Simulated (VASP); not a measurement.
Input of a VASP 6.6.1 run:

File INCAR:

```
SYSTEM = Cu5C2
  PREC = Accurate
  ENCUT = 520
  EDIFF = 1E-6
  ISMEAR = -1
  SIGMA = 0.05
  LREAL = .FALSE.
  LASPH = .TRUE.
  NELM = 60
  ALGO = Normal
  ISIF = 2
  LWAVE = .FALSE.
  LCHARG = .FALSE.
  GGA = MK
  LUSE_VDW = .TRUE.
  AGGAC = 0.0
  PARAM1 = 0.1234
  PARAM2 = 0.711357
  ZAB_VDW = -1.8867
```

The input KPOINTS:

```
Automatic mesh
0
G
  12 12 1
  0 0 0
```

Contents of POSCAR:

```
Cu5C2
1.0
    2.5560000000      0.0000000000      0.0000000000
   -1.2780000000      2.2135609321      0.0000000000
    0.0000000000      0.0000000000     24.2480000000
Cu C
5 2
Direct
    0.0000000000      0.0000000000      0.2680633454
    0.3333333333      0.6666666667      0.3541322996
    0.6666666667      0.3333333333      0.4402012537
    0.0000000000      0.0000000000      0.5262702079
    0.3333333333      0.6666666667      0.6123391620
    0.3333333333      0.6666666667      0.7319366546
    0.6666666667      0.3333333333      0.7319366546
```

Potentials or basis: VASP PAW PBE potentials, release 64 (Cu, C).

The run is started by

```sh
$ cat potpaw_PBE.64/Cu/POTCAR potpaw_PBE.64/C/POTCAR > POTCAR
$ mpirun -np 1 vasp_std > vasp.out
```

Problem. Predict the band gap on the k mesh.

Solution. None (metal or under the smearing width).

Problem. Predict the largest force.

Solution. 0.213 eV/Å.

Forces in eV/Å, atoms in the order of the input:
```
Cu   0.000  0.000  0.090
Cu   0.000  0.000  0.030
Cu   0.000  0.000  0.018
Cu   0.000  0.000  0.004
Cu   0.000  0.000 -0.213
C    0.000  0.000 -0.013
C    0.000  0.000  0.084
```

Caveat: the PAW data sets were made with another functional, which shifts forces and pressure a little.

Timing: the rev-vdW-DF2 single point behind this (7 atoms in its input) took 4.6 min of wall time on one MPI rank of Intel Xeon 6975P-C (Granite Rapids). The host was shared, so the time is rough.
